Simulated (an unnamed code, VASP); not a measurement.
**IrSeS (1T-IrSSe monolayer) in two plane-wave programs**

Wanted: the spread between two codes on one cell, functional and k mesh. Of the first pair: The structure shown is the start of the unnamed-code relaxation below; VASP solves that cell, so the two are compared at the walk's first step.

Program: the unnamed code. Level of theory: plane waves, with VASP 6.6.1 beside it; PBE with D3(BJ). Results are calculated unless marked as measured.

### 1. Set-up

The cell holds 3 atoms: 1 Se, 1 Ir and 1 S. Cell: a = 3.456 Å, b = 3.456 Å, c = 36.408 Å, α = 90.0°, β = 90.0°, γ = 120.0°. Vacuum lies along c.

### 2. The unnamed code: relaxation, PBE with D3(BJ)

The unnamed code runs on its PAW soft_1 files.

The two programs are compared at the cell with which this relaxation starts, whose forces are those of its first step.

Contents of input.yaml:

```yaml
crystal:
  lattice:
    - [3.455957, 0.0, 0.0]
    - [-1.7279785, 2.9929465564, 0.0]
    - [0.0, 0.0, 36.408456699]
  atoms:
    - { symbol: Se, position: [0.6666666667, 0.3333333333, 0.462804566] }
    - { symbol: Ir, position: [0.0, 0.0, 0.5036720142], spin: 1.0 }
    - { symbol: S, position: [0.3333333333, 0.6666666667, 0.537195434] }
  periodic: [true, true, false]
magnetization:
  spin_polarized: true
kpoints:
  mp_grid: { grid: [12, 12, 1] }
hamiltonian:
  xc: pbe
  dispersion: d3bj
  pseudopotentials: { kind: paw, paw: { folder: soft_1 } }
scf:
  occupations: { method: fermi_dirac, width: 0.05 }
  convergence: { dr2_threshold: 1.0e-09 }
relax:
  f_tol: 0.004
  max_steps: 90
  cell: {}
output:
  write_potential: true
  write_density: true
  volumetric_format: npy
```

On the command line:

```bash
$ dft run input.yaml --threads 2 --pin off --max-ram 3072MiB --backend cpu --events-out ev --progress --plain --runs-dir out
```

Numbers of over 12 decimals in the logs are rounded to 6 here.

What it wrote:

```text
Warning: relax.cell: scf.convergence.dr2_threshold = 1e-9 eV is looser than the 1.85752910745e-10 eV advised for a relaxation that steers and ends on the stress (1e-10 eV for each atom of the cell: 3, times the square of relax.cell.stress_2d_tol = 0.05 N/m over 12.7 Å (the atoms' height at the walk's start and 5 Å past either face), 3.934e-2 GPa, over a crystal's default 0.05). What an SCF threshold leaves in a stress goes as its square root, and in the free energy as the threshold itself, and one threshold admits the most on a small cell: [figures from the program's tests cut] Set scf.convergence.dr2_threshold to 1.85752910745e-10 eV or tighter. [rest of the remark cut]
Engine: dft, x86_64-unknown-linux-gnu
Pseudopotentials: kind: paw
Pseudopotential: Se, paw, valence charge 16, recommended cutoff 420 eV (normal), soft_1/Se.paw
Pseudopotential: Ir, paw, valence charge 17, recommended cutoff 420 eV (normal), soft_1/Ir.paw
Pseudopotential: S, paw, valence charge 6, recommended cutoff 420 eV (normal), soft_1/S.paw
Functional definition: PBE
  parameter kappa = 0.804
  parameter beta = 0.066725
  exchange = pbe_x(kappa = kappa, mu = beta*pi^2/3)
  correlation = pbe_c(beta = beta)
Crystal: 3 atoms, lattice volume = 376.591 Å³
Basis set: ecut = 420 eV, 7303 PW (Γ), exchange–correlation on 48×48×500 points (8 copies of the dense FFT grid, shifted against one another)
Bands: 24, of which v1, the nominal top of the filled ones, is band 20 counted from 1 (19 counted from 0)
Symmetry: 6 space group operations
Space group: P3m1 (ITA 156), of the structure as read, at distance tolerance 7.2e-5 Å
Magnetic group: BNS 156.49 (UNI 1279), of the structure as read, at distance tolerance 7.2e-5 Å
k-points: 19 of 144 (time reversal used)
Non-local potential: Se, projectors of the file, l = 0: 2, l = 1: 2, l = 2: 3, l = 3: 1
Non-local potential: Ir, projectors of the file, l = 0: 3, l = 1: 2, l = 2: 2, l = 3: 1
Non-local potential: S, projectors of the file, l = 0: 2, l = 1: 2, l = 2: 1
PAW form: soft (Blöchl's): semilocal exchange-correlation on the pseudo side does not see the compensation charge
PAW one-centre angular grid: Se, 590 points (default); XC on 64 Gauss nodes
PAW one-centre angular grid: Ir, 590 points (default); XC on 64 Gauss nodes
PAW one-centre angular grid: S, 110 points (default); XC on 64 Gauss nodes
Initial density: superposition of atomic densities (neutral atoms: chi_scale 0, normalization atom)
Starting moments: Σ|m| = 1 μB on 1 of 3 sites
Initial wavefunctions: pseudopotential atomic-orbital guess
Functional: x = pbe(κ = 0.804, μ = 0.219515), c = pbe(β = 0.066725)
iter 1 solved again at ethr=2.06e-3 eV; its pass at ethr=3.10e-3 eV (dr2=8.02e-1 eV) is discarded
SCF iter   1: F=—  HF=-18309.022604 eV  |F-HF|=—  |Δ(HF+E_count)|=         —  Δρ=1.12e-2 (↑1.12e-2 ↓7.71e-3)  dr2=8.05e-1  dr2_m=3.39e-2  M=0.915 μB ∫|m|=0.919 μB  β_m=0.30  ethr=2.06e-3  ⟨swp⟩=1.1  Hψ=9654  notcnv=0
Mixer restart at iter 1: flushing history
preconditioner: auto → LDOS  [metal: Δε(μ)=0.037 eV  Ē_g=9.272 eV  σ=0.050 eV  W_gap=0.18  n_scr=20 (ndim 8)  ℏωp=8.8 eV  f_vac=0.816  D(μ)=3.09/eV (n_scr^D=14)]
spin=Collinear: LDOS preconditioning applied to the charge; magnetization (m = ρ↑ − ρ↓) channel mixes plain (no charge-response kernel on spin).
SCF iter   2: F=—  HF=-18309.147759 eV  |F-HF|=—  |Δ(HF+E_count)|=   1.25e-1  Δρ=8.11e-3 (↑8.11e-3 ↓5.49e-3)  dr2=4.44e-1  dr2_m=2.32e-2  M=0.888 μB ∫|m|=0.893 μB  β_m=0.64  ethr=2.06e-3  ⟨swp⟩=3.1  Hψ=1162  notcnv=0
SCF iter   3: F=—  HF=-18309.334750 eV  |F-HF|=—  |Δ(HF+E_count)|=   1.87e-1  Δρ=1.98e-3 (↑1.98e-3 ↓1.43e-3)  dr2=3.66e-2  dr2_m=7.88e-3  M=0.740 μB ∫|m|=0.748 μB  β_m=0.82  ethr=1.14e-3  ⟨swp⟩=4.8  Hψ=1942  notcnv=0  defer=1
SCF iter   4: F=—  HF=-18309.379719 eV  |F-HF|=—  |Δ(HF+E_count)|=         —  Δρ=2.43e-3 (↑2.43e-3 ↓2.37e-3)  dr2=2.18e-2  dr2_m=1.80e-2  M=0.358 μB ∫|m|=0.368 μB  β_m=0.82  ethr=9.38e-5  ⟨swp⟩=4.2  Hψ=2365  notcnv=0
SCF iter   5: F=—  HF=-18309.374822 eV  |F-HF|=—  |Δ(HF+E_count)|=   4.90e-3  Δρ=1.18e-3 (↑1.10e-3 ↓1.18e-3)  dr2=4.83e-3  dr2_m=3.88e-3  M=0.250 μB ∫|m|=0.258 μB  β_m=0.91  ethr=5.60e-5  ⟨swp⟩=3.8  Hψ=2158  notcnv=0
SCF iter   6: F=—  HF=-18309.377248 eV  |F-HF|=—  |Δ(HF+E_count)|=   2.43e-3  Δρ=7.29e-4 (↑7.29e-4 ↓5.96e-4)  dr2=7.77e-3  dr2_m=7.78e-4  M=0.134 μB ∫|m|=0.138 μB  β_m=0.85  ethr=1.24e-5  ⟨swp⟩=4.0  Hψ=2548  notcnv=0
[...]
SCF iter   3: F=—  HF=-18309.495096 eV  |F-HF|=—  |Δ(HF+E_count)|=   1.24e-3  Δρ=5.08e-5 (↑5.08e-5 ↓5.08e-5)  dr2=7.60e-6  dr2_m=1.04e-13  M=-0.000 μB ∫|m|=0.000 μB  β_m=0.48  ethr=3.02e-8  ⟨swp⟩=2.7  Hψ=1361  notcnv=0
SCF iter   4: F=—  HF=-18309.496389 eV  |F-HF|=—  |Δ(HF+E_count)|=   1.29e-3  Δρ=2.85e-5 (↑2.85e-5 ↓2.85e-5)  dr2=7.98e-6  dr2_m=7.29e-14  M=-0.000 μB ∫|m|=0.000 μB  β_m=0.43  ethr=1.95e-8  ⟨swp⟩=3.2  Hψ=1630  notcnv=0
SCF iter   5: F=—  HF=-18309.497087 eV  |F-HF|=—  |Δ(HF+E_count)|=   6.98e-4  Δρ=7.24e-6 (↑7.24e-6 ↓7.24e-6)  dr2=1.98e-7  dr2_m=4.79e-13  M=-0.000 μB ∫|m|=0.000 μB  β_m=0.55  ethr=1.95e-8  ⟨swp⟩=2.4  Hψ=1297  notcnv=0
SCF iter   6: F=—  HF=-18309.497175 eV  |F-HF|=—  |Δ(HF+E_count)|=   8.74e-5  Δρ=1.12e-6 (↑1.12e-6 ↓1.12e-6)  dr2=2.74e-8  dr2_m=3.20e-13  M=-0.000 μB ∫|m|=0.000 μB  β_m=0.65  ethr=5.08e-10  ⟨swp⟩=4.1  Hψ=2395  notcnv=0
SCF iter   7: F=—  HF=-18309.497142 eV  |F-HF|=—  |Δ(HF+E_count)|=   3.31e-5  Δρ=6.33e-7 (↑6.33e-7 ↓6.32e-7)  dr2=9.62e-9  dr2_m=1.41e-14  M=-0.000 μB ∫|m|=0.000 μB  β_m=0.64  ethr=7.03e-11  ⟨swp⟩=4.9  Hψ=2607  notcnv=0
SCF iter   8: F=—  HF=-18309.497142 eV  |F-HF|=—  |Δ(HF+E_count)|=   1.57e-7  Δρ=2.22e-7 (↑2.22e-7 ↓2.19e-7)  dr2=1.51e-9  dr2_m=2.11e-14  M=-0.000 μB ∫|m|=0.000 μB  β_m=0.82  ethr=2.47e-11  ⟨swp⟩=3.7  Hψ=2053  notcnv=0
SCF iter   9: F=—  HF=-18309.497142 eV  |F-HF|=—  |Δ(HF+E_count)|=  9.09e-11  Δρ=6.59e-8 (↑6.59e-8 ↓6.58e-8)  dr2=9.72e-11  dr2_m=2.19e-15  M=-0.000 μB ∫|m|=0.000 μB  β_m=0.77  ethr=3.87e-12  ⟨swp⟩=3.8  Hψ=2125  notcnv=0
SCF iter  10: F=-18309.497142 eV  HF=-18309.497142 eV  |F-HF|=1.27e-8  |Δ(HF+E_count)|=   7.93e-9  Δρ=2.53e-8 (↑2.52e-8 ↓2.53e-8)  dr2=1.17e-11  dr2_m=1.10e-15  M=-0.000 μB ∫|m|=0.000 μB  ethr=1.00e-12  ⟨swp⟩=13.5  Hψ=7601  notcnv=0
the starting moments were not kept: the SCF closed with an absolute magnetisation of 4.0e-8 μB, where they sum to 1 μB in size (1 site). That is at most 0.1 of that sum. Measured as dr2_m measures the in/out step, that magnetisation stands 2.8e-16 eV from none, at or under the dr2_threshold of 1.0e-9 eV: it is no larger than a step whose dr2_m would equal this threshold.
SCF 7 converged in 10 iterations: F = -18309.497142 eV  dr2 = 1.17e-11
relax step   7: F+E_penalty+E_count = -18309.49714167 eV  Δ(F+E_penalty+E_count) = -1.218e-3 eV  max|allowed force component| = 9.310e-4 eV/Å  Δτ_max = 0.0000 Å  P = +0.001 N/m  Ω = 408.081 Å³  fix = [c, alpha, beta]  reactions: c +0.000 N/m  stress off target by 9.12e-4 N/m on what of the cell is left free  SCF on the basis re-selected at this cell (its energy is not comparable with the rows above)  (10 SCF iters)
basis re-selected at this cell: Δ(F+E_penalty+E_count) = -1.218e-3 eV, ΔP = +0.002 N/m vs the last step (what re-selecting the basis moved, of the pressure what is left beyond the Pulay correction that the steps carried, after the strain that the cell walked since its last selection, with what the two solves' SCF thresholds leave and, on support functions, any second-order correction that the steps lacked; it is no measure of the basis error at this ecutwfc). The dense FFT grid was sized anew with the basis: this SCF ran on 25×25×250 points, the steps before it on 24×24×250, so part of this shift can come from that change (see relax.cell in the input reference). [rest of the remark cut]
WARN: The input density's exchange-correlation potential varies sharply where the density is thin. Do not read a vacuum level from v_tot or v_xc, or from such a field of the output density. On a cell that repeats whose density bears no net charge and no dipole along the vacuum's axis use v_es (v_loc + v_h of the components); under efield.dipole_correction with no amplitude use v_es + v_field, which holds any external [...]
SCF converged after 10 iterations
Magnetization: -0.0000 μB (19.5000 up, 19.5000 down)
Absolute magnetization: 0.0000 μB (∫|ρ↑−ρ↓|, with the PAW one-centre terms)
Spin contamination: 0.0000 ħ² per cell (⟨S²⟩ above its minimum at these occupations)
Per-site moments (μB) at R_I (Å): [(3.3330001033012948e-9, 1.045047), (-2.072397968646548e-8, 0.962032), (4.354015005701161e-9, 0.962032)]
Free energy (F): -18309.497142 eV
Harris-Foulkes:  -18309.497142 eV  (|F-HF|=1.27e-8)
Internal energy: -18309.476223 eV  (E = F + TS)
E sigma→0 (E₀):  -18309.486682 eV
Entropy (-TS):   -0.020918 eV (-6.973 meV/atom)
Fermi energy:    -5.390265 eV
--- Per-component energies (eV) ---
  E_band       = -1270.031865
  E_kinetic    = 756.706615
  E_local      = -101445.700064  (includes V_loc(G=0)·N_el)
  E_nonlocal   = -129.299234
  E_hartree    = 50228.130089
  E_xc         = -403.486087
  E_vxc        = -428.711654  (∫ρ·V_xc dr)
  E_paw        = -12004.271690  (= ΣΔE_a)
  E_vpaw       = -479.287516  (= ΣTr[D̂ρ^β])
  E_aug_tail   = -0.000026  (compensation charges beyond the density's cutoff)
  E_ewald      = 44689.277484
  E_disp       = -0.833309  (pairwise vdW)
  E_smearing   = -0.020918  (= −TS)
  E_closure    = 0.000000  (closes the sum)
  Σ components = -18309.497142   (vs F -18309.497142, Δ=0.00e0)
--- Forces (eV/Å), atoms counted from 1 ---
  atom   1  Se     0.00000000    -0.00000000     0.00093088
  atom   2  Ir     0.00000000    -0.00000000    -0.00021554
  atom   3  S      0.00000000     0.00000000    -0.00071562
  max |Σ_I F_I| component: 2.80e-7 eV/Å
--- 2D stress c σ (N/m, compression-positive) ---
        0.000912      -0.000000       0.000000
       -0.000000       0.000912       0.000000
        0.000000       0.000000       0.000000
  P = ½ c Tr σ = 0.0009 N/m
--- Band table (eV; the first three rows and the last of 38) ---
  k-point 0 ↑: bands = [... 16 lower, -6.8983, -5.7200, -5.7200, -5.6690, -1.8392, -1.8392, -0.8913, -0.4189]
  k-point 1 ↑: bands = [... 16 lower, -6.8456, -6.2692, -5.6271, -5.1900, -2.3704, -1.9828, -0.6808, -0.2897]
  k-point 2 ↑: bands = [... 16 lower, -7.0299, -6.2715, -5.5057, -4.9983, -3.1788, -2.2528, -0.2141, 0.0319]
  k-point 18 ↓: bands = [... 16 lower, -8.3675, -7.0654, -6.1611, -5.4780, -3.6225, -2.5947, 1.0760, 2.5861]
  the weakly bound empty levels are not read free of the cell's end (no_gap_told)
--- Relaxed structure (6 steps of the walk, 6 accepted, 1 SCFs on fresh bases) ---
  F+E_penalty+E_count = -18309.49714167 eV   max|allowed force component| = 9.310e-4 eV/Å   (the final SCF, on the basis selected at the relaxed cell)
  cell:  # Å, volume = 408.0806 Å³
    - [3.597547, 0, 0]
    - [-1.798774, 3.115567, 0]
    - [0, 0, 36.408456699]
  atoms:
    - { symbol: Se, position: [0.666667, 0.333333, 0.464951] }
    - { symbol: Ir, position: [2.5252795785234364e-19, 5.050559157046873e-19, 0.504794] }
    - { symbol: S, position: [0.333333, 0.666667, 0.533927] }
```

It took 86 s on 2 threads of Intel Xeon Platinum 8559C (Emerald Rapids), shared host; peak memory 0.94 GiB.

(Continued in part 2 of 2.)

[Lines on the potential files, build, host, timing and source positions are cut from VASP's logs without a mark.]

[Logs are printed without paths, hosts, clocks, repeated set-up lines and the standing remarks that a program may print on its own settings, such as how far it seeks lower states.]

[Hosts, paths, dates, database ids (printed as entryN), source tags and the programs' standing remarks are cut or masked in the printed files.]

[VASP runs that did not converge can be left out without a line of their own.]
